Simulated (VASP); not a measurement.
A cell of Li3N (alpha) near equilibrium:

```yaml
crystal:
  lattice:
    - [1.81632, -3.14595, 0.00000]
    - [1.81632, 3.14595, 0.00000]
    - [0.00000, 0.00000, 3.86620]
  atoms:
    - { symbol: Li, position: [0.33333, 0.66667, 0.00000] }
    - { symbol: Li, position: [0.66667, 0.33333, 0.00000] }
    - { symbol: Li, position: [0.00000, 0.00000, 0.50000] }
    - { symbol: N, position: [0.00000, 0.00000, 0.00000] }
```

Computed with PBE GGA, VASP's PBE PAW potentials (set 64) (plane waves; VASP).

```json
[
 {"run": "as it is", "ΔE (meV/atom)": "0.0", "σxx": "-0.09", "σyy": "-0.09", "σzz": "-0.07", "largest shear component, with its sign (GPa)": "0.00", "largest force (eV/Å)": "0.000", "gap (eV)": "1.07"},
 {"run": "after one change", "ΔE (meV/atom)": "1.5", "σxx": "0.09", "σyy": "-0.04", "σzz": "-0.07", "largest shear component, with its sign (GPa)": "1.40", "largest force (eV/Å)": "0.005", "gap (eV)": "1.05"}
]
```
Stress is in GPa, positive when the cell is compressed; gaps are those on the k-mesh, and 0.00 means metallic.

Question: Name the change that produced these shifts.
(A) biaxial strain of -4.0 % in the xy plane
(B) shear strain γ_xy = -3.0 % with the ions relaxed
(C) atom 3 (Li) moved by 0.075 Å along z
(D) uniaxial strain of +1.0 % along y with the ions relaxed

Answer: B, shear strain γ_xy = -3.0 % with the ions relaxed

The compound is Li3N in the alpha structure.
